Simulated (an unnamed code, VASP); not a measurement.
Two plane-wave programs on HPtBr3

```
H Pt Br
1.0
     4.59929    0.00000    0.00000
     0.00000    4.59929    0.00000
     0.00000    0.00000    4.59929
H Pt Br
1 1 3
Direct
  0.00000 0.00000 0.00000
  0.50000 0.50000 0.50000
  0.50000 0.00000 0.00000
  0.00000 0.50000 0.00000
  0.00000 0.00000 0.50000
```

Change from the starting cell: species swapped into the EuHfO3 type (Pm-3m, No. 221).

Alike in both runs: functional PBE; k mesh 4 × 4 × 4; occupations gaussian, width 0.1 eV; no spin polarisation.

The unnamed code relaxed the structure, and its values are those at the end. VASP's run is a single point on that final structure, the one shown.

```csv
,VASP,unnamed code
version,VASP 6.6.1,unnamed code
potentials or method,"VASP PAW PBE potentials, release 64 (H, Pt, Br)","scalar-relativistic, plane waves, PAW"
plane-wave cutoff (eV),520,420
valence electrons in the cell,32,40
```

|  | VASP | unnamed code | unnamed code less VASP |
| --- | --- | --- | --- |
| gap on the k mesh at the Fermi level (eV) | none | none | - |
| pressure (GPa) | -0.4 | -0.3 | +0.04 |

A gap of «none» marks a metal or a gap that the smearing closes. The two sets of potentials don't hold the same shells in valence.

The runs have no spin-orbit coupling, so splittings on Pt are missing.

Time and hardware:

|  | unnamed code | VASP |
| --- | --- | --- |
| wall time | 8.1 s | not given |
| run on | 1 thread | 1 core |
| processor | Intel Xeon Platinum 8259CL (Skylake/Cascade Lake) | Intel Xeon Platinum 8488C (Sapphire Rapids) |
| launch command | `dft run input.yaml --threads 1 --pin off --max-ram 2048MiB --backend cpu --events-out ev --progress --plain --runs-dir out` | `mpirun -np 1 vasp_std > vasp.out` |

Each time is that of a single run on a host shared with other jobs, which can slow it. The unnamed code's time covers its whole relaxation, of 3 steps. The unnamed code was a development build. These times show the scale of the cost.
